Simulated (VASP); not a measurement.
# SiSeS in VASP: a series of runs, part 2 of 2

VASP 6.6.1. Earlier steps stand in the parts before.

## Step 3: Single point, HSE06

Contents of POSCAR:

```
SiSeS
1.0
    3.3431803024      0.0000000000      0.0000000000
   -1.6715901512      2.8952790713      0.0000000000
    0.0000000000      0.0000000000     20.7363556630
Se Si S
1 1 1
Direct
    0.6666666667      0.3333333333      0.4340203335
    0.0000000000      0.0000000000      0.5036303185
    0.3333333333      0.6666666667      0.5659796665
```

Contents of INCAR.step1:

```
PREC = Accurate ; ENCUT = 520
EDIFF = 1E-5 ; ISMEAR = -1
SIGMA = 0.02585 ; LREAL = F
LASPH = T ; NELM = 80
ALGO = Normal ; ISIF = 2
LWAVE = T ; LCHARG = F
LDIPOL = T ; IDIPOL = 3
DIPOL = 0.5 0.5 0.501 ; GGA = PE
EFIELD = 0.1 ; NBANDS = 15
LUSENCCL = F
```

Contents of INCAR.step2:

```
PREC = Accurate ; ENCUT = 520
EDIFF = 1E-6 ; ISMEAR = -1
SIGMA = 0.02585 ; LREAL = F
LASPH = T ; NELM = 80
ALGO = Normal ; ISIF = 2
LWAVE = F ; LCHARG = F
LDIPOL = T ; IDIPOL = 3
DIPOL = 0.5 0.5 0.501 ; GGA = PE
LHFCALC = T ; HFSCREEN = 0.2079
PRECFOCK = Normal ; ISTART = 1
EFIELD = 0.1 ; NBANDS = 15
LUSENCCL = F
```

Contents of KPOINTS:

```
Automatic mesh
0
Gamma
  6 6 1
```

Potentials or basis: VASP PAW PBE potentials, release 64 (Se, Si, S).

On the command line:

```bash
cat potpaw_PBE.64/Se/POTCAR potpaw_PBE.64/Si/POTCAR potpaw_PBE.64/S/POTCAR > POTCAR
cp INCAR.step1 INCAR
mpirun -np 1 vasp_std > vasp.out
cp INCAR.step2 INCAR
mpirun -np 1 vasp_std > vasp.out
```

OUTCAR:

```text
PREC = Accurate
   ENCUT = 520
   EDIFF = 1E-6
   ISMEAR = -1
   LREAL = F
   LASPH = T
   NELM = 80
   ISIF = 2
   GGA = PE
   LHFCALC = T
   HFSCREEN = 0.2079
   PRECFOCK = Normal
   ISTART = 1

 ion  position               nearest neighbor table
   1  0.667  0.333  0.434-   2 2.41   2 2.41   2 2.41
   2  0.000  0.000  0.504-   3 2.32   3 2.32   3 2.32   1 2.41   1 2.41   1 2.41
   3  0.333  0.667  0.566-   2 2.32   2 2.32   2 2.32

  LATTYP: Found a hexagonal cell.
 ALAT       =     3.3431803024
 C/A-ratio  =     6.2025837039

  Lattice vectors:

 A1 = (   3.3431803024,   0.0000000000,   0.0000000000)
 A2 = (  -1.6715901512,   2.8952790713,   0.0000000000)
 A3 = (   0.0000000000,   0.0000000000,  20.7363556630)

Analysis of symmetry for initial positions (statically):
=====================================================================
 Subroutine PRICEL returns:
 Original cell was already a primitive cell.

 Routine SETGRP: Setting up the symmetry group for a
 hexagonal supercell.

 Subroutine GETGRP returns: Found  6 space group operations
 (whereof  6 operations were pure point group operations)
 out of a pool of 24 trial point group operations.

The static configuration has the point symmetry C_3v.

Analysis of symmetry for dynamics (positions and initial velocities):
=====================================================================
 An external electric field (EFIELD) may reduce the allowed symmetry operations
 Subroutine PRICEL returns:
 Original cell was already a primitive cell.

 Routine SETGRP: Setting up the symmetry group for a
 hexagonal supercell.

 Subroutine GETGRP returns: Found  6 space group operations
 (whereof  6 operations were pure point group operations)
 out of a pool of 24 trial point group operations.

The dynamic configuration has the point symmetry C_3v.
[... 122 lines left out ...]
 non-spin polarized calculation
  energy-cutoff  :      520.00
  volume of cell :      200.72
 maximum number of plane-waves:      5441
 NGX is ok and might be reduce to    28
  NGX = 20; NGY = 20; NGZ =120

 number of electron      16.0000000 magnetization

 dipolmoment           0.000000      0.000000      0.041501 electrons x Angstroem

 Free energy of the ion-electron system (eV)
  ---------------------------------------------------
  ext. energy  EPLUGINS =         0.00000000
  ---------------------------------------------------
  free energy    TOTEN  =       -17.31363502 eV

  energy without entropy =      -17.31363502  energy(sigma->0) =      -17.31363502

 E-fermi :  -2.4617     XC(G=0):  -2.7468

 val. band max:       -3.0697808662   @ k =   0.0000   0.0000   0.0000
 cond. band min:      -1.6674452169   @ k =   0.5000   0.0000   0.0000
 fundamental gap:      1.4023356493
 Fermi energy:        -2.4616636110

 k-point     1 :       0.0000    0.0000    0.0000
  band No.  band energies     occupation
      1     -20.3210      2.00000
      2     -17.6949      2.00000
      3      -9.7978      2.00000
      4      -5.0019      2.00000
      5      -4.4744      2.00000
      6      -4.4744      2.00000
      7      -3.0698      2.00000
      8      -3.0698      2.00000
      9       0.8497      0.00000
     10       1.9959      0.00000
     11       2.5933      0.00000
     12       2.5933      0.00000
     13       2.6465      0.00000
     14       3.0661      0.00000
[... 95 lines left out ...]
      2     -16.4640      2.00000
      3     -12.4675      2.00000
      4      -9.0029      2.00000
      5      -8.6804      2.00000
      6      -8.3511      2.00000
      7      -4.8916      2.00000
      8      -4.5753      2.00000
      9       0.1585      0.00000
     10       3.6677      0.00000
     11       3.8612      0.00000
     12       5.0919      0.00000
     13       6.5704      0.00000
     14       6.6866      0.00000
     15       7.2953      0.00000

------------------------ aborting loop because EDIFF is reached ----------------------------------------

 vacuum level on the upper side and lower side of the slab       (xc-potential included)        -0.633         0.632

  FORCE on cell =-STRESS in cart. coord.  units (eV):
  Direction    XX          YY          ZZ          XY          YZ          ZX
  --------------------------------------------------------------------------------------
  -------------------------------------------------------------------------------------
  Total        0.7482039      0.7482039     -0.3623192      0.0000000      0.0000000      0.0000000
  in kB        5.9723865      5.9723865     -2.8921396      0.0000000      0.0000000      0.0000000
  external PRESSURE =       3.0175445 kB  Pullay stress =       0.0000000 kB

 VOLUME and BASIS-vectors are now :
 -----------------------------------------------------------------------------
  energy-cutoff  :      520.00
  volume of cell :      200.72
      direct lattice vectors                 reciprocal lattice vectors
     3.343180302  0.000000000  0.000000000     0.299116383  0.172694924 -0.000000000
    -1.671590151  2.895279071  0.000000000     0.000000000  0.345389849  0.000000000
     0.000000000  0.000000000 20.736355663     0.000000000 -0.000000000  0.048224481

 POSITION                                       TOTAL-FORCE (eV/Angst)
 -----------------------------------------------------------------------------------
      1.67159      0.96509      9.00000         0.000000     -0.000000      0.138503
      0.00000      0.00000     10.44346        -0.000000      0.000000     -0.028635
     -0.00000      1.93019     11.73636        -0.000000      0.000000     -0.109868
 -----------------------------------------------------------------------------------
    total drift:                               -0.000000      0.000000     -0.000162

  FREE ENERGIE OF THE ION-ELECTRON SYSTEM (eV)
  ---------------------------------------------------
  free  energy   TOTEN  =       -17.3136350162 eV

  energy  without entropy=      -17.3136350162  energy(sigma->0) =      -17.31363502

 vacuum level on the upper side and lower side of the slab         2.514         3.762
```

OUTCAR.step1:

```text
PREC = Accurate
   ENCUT = 520
   EDIFF = 1E-5
   ISMEAR = -1
   LREAL = F
   LASPH = T
   NELM = 80
[... 336 lines left out ...]
      0.00000      0.00000     10.44346        -0.000000      0.000000      0.058437
     -0.00000      1.93019     11.73636         0.000000      0.000000      0.324863
 -----------------------------------------------------------------------------------
    total drift:                               -0.000000     -0.000000     -0.001051

  FREE ENERGIE OF THE ION-ELECTRON SYSTEM (eV)
  ---------------------------------------------------
  free  energy   TOTEN  =       -14.2280339584 eV

  energy  without entropy=      -14.2280336653  energy(sigma->0) =      -14.22803381

 vacuum level on the upper side and lower side of the slab         2.500         3.774
```

OSZICAR.step1:

```text
N       E                     dE             d eps       ncg     rms          rms(c)
DAV:   1     0.108600612427E+03    0.10860E+03   -0.51923E+03   210   0.777E+02
DAV:   2    -0.340376076304E+01   -0.11200E+03   -0.10345E+03   375   0.141E+02
DAV:   3    -0.142216333862E+02   -0.10818E+02   -0.10586E+02   287   0.532E+01
DAV:   4    -0.144638533103E+02   -0.24222E+00   -0.24179E+00   273   0.954E+00
DAV:   5    -0.144712275140E+02   -0.73742E-02   -0.73730E-02   304   0.170E+00    0.947E+00
DAV:   6    -0.142686802301E+02    0.20255E+00   -0.19470E-01   266   0.333E+00    0.565E+00
DAV:   7    -0.142339716482E+02    0.34709E-01   -0.30401E-01   280   0.303E+00    0.111E+00
DAV:   8    -0.142300879496E+02    0.38837E-02   -0.18863E-02   294   0.850E-01    0.667E-01
DAV:   9    -0.142280527291E+02    0.20352E-02   -0.64631E-03   287   0.451E-01    0.239E-01
DAV:  10    -0.142281057584E+02   -0.53029E-04   -0.68296E-04   266   0.166E-01    0.647E-02
DAV:  11    -0.142280394228E+02    0.66336E-04   -0.67984E-05   294   0.508E-02    0.335E-02
DAV:  12    -0.142280339584E+02    0.54644E-05   -0.72402E-05   294   0.434E-02
   1 F= -.14228034E+02 E0= -.14228034E+02  d E =-.293085E-06
```

It took 6.2 min on 1 × NVIDIA H100 80GB with 1 thread of AMD EPYC 7R13 (Zen 3), shared host; peak memory 1.3 GiB.

What came out:

* Free energy: -17.3136 eV
* Largest force: 0.139 eV/Å
* Band gap on the k mesh: 1.40 eV (least direct gap 2.27 eV)

Forces on the atoms (eV/Å):
```
Se   0.000  0.000  0.139
Si   0.000  0.000 -0.029
S    0.000  0.000 -0.110
```

Levels at points of the mesh, in eV from the valence-band top:
| k point | band 4 | band 5 | band 6 | band 7 | band 8 | band 9 | band 10 | band 11 | band 12 | band 13 |
| --- | --- | --- | --- | --- | --- | --- | --- | --- | --- | --- |
| (0.00, 0.00, 0.00) | -1.93 | -1.40 | -1.40 | 0.00 | 0.00 | 3.92 | 5.07 | 5.66 | 5.66 | 5.72 |
| (0.50, 0.00, 0.00) | -6.81 | -3.72 | -3.43 | -1.63 | -0.87 | 1.40 | 5.29 | 5.77 | 6.77 | 7.52 |

Caveat: the PAW data sets were made with another functional, which shifts forces and pressure a little.
